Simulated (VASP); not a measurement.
OSZICAR of a VASP run on CdI$_{2}$ (space group P-3m1):

**OSZICAR**
```
       N       E                     dE             d eps       ncg     rms          rms(c)
DAV:   1     0.832382553509E+03    0.83238E+03   -0.49685E+04   956   0.915E+02
DAV:   2     0.261471048926E+02   -0.80624E+03   -0.78214E+03  1128   0.246E+02
DAV:   3    -0.336844136910E+02   -0.59832E+02   -0.59420E+02  1048   0.666E+01
DAV:   4    -0.351045641477E+02   -0.14202E+01   -0.14184E+01  1124   0.103E+01
DAV:   5    -0.351239307937E+02   -0.19367E-01   -0.19362E-01  1080   0.135E+00    0.165E+01
DAV:   6    -0.332346411967E+02    0.18893E+01   -0.36368E+00   996   0.904E+00    0.140E+01
DAV:   7    -0.331909897775E+02    0.43651E-01   -0.28792E+00   996   0.493E+00    0.197E+00
DAV:   8    -0.330699220608E+02    0.12107E+00   -0.60938E-01   982   0.350E+00    0.223E+00
DAV:   9    -0.330696738684E+02    0.24819E-03   -0.40152E-02  1072   0.574E-01    0.106E+00
DAV:  10    -0.330688528324E+02    0.82104E-03   -0.42564E-03  1050   0.179E-01    0.325E-01
DAV:  11    -0.330685881743E+02    0.26466E-03   -0.85475E-04  1040   0.101E-01    0.934E-02
DAV:  12    -0.330686287190E+02   -0.40545E-04   -0.22100E-04  1076   0.473E-02    0.535E-02
DAV:  13    -0.330686305982E+02   -0.18792E-05   -0.99846E-06   992   0.105E-02    0.332E-02
DAV:  14    -0.330686305593E+02    0.38899E-07   -0.17243E-06   644   0.586E-03
   1 F= -.33068631E+02 E0= -.33068631E+02  d E =-.113474E-09
```

**Question.** Which electronic solver shows in the log?

**Answer.** It is blocked Davidson (ALGO = Normal, or the opening steps of other solvers). The INCAR had ALGO = Normal.

**Question.** Can the final energy be trusted as converged?

**Answer.** The calculation finished and met its thresholds. It stopped with EDIFF = 1E-6, NELM = 100 (PBE GGA, plane waves, VASP's PBE PAW potentials (set 64)).

The structure comes from a computed database's CdI2 entry; how it stands against other phases isn't given here. The cell was not relaxed at this level. The run is one of a series of settings (NBANDS = 94 against the base run), some of them coarse on purpose.
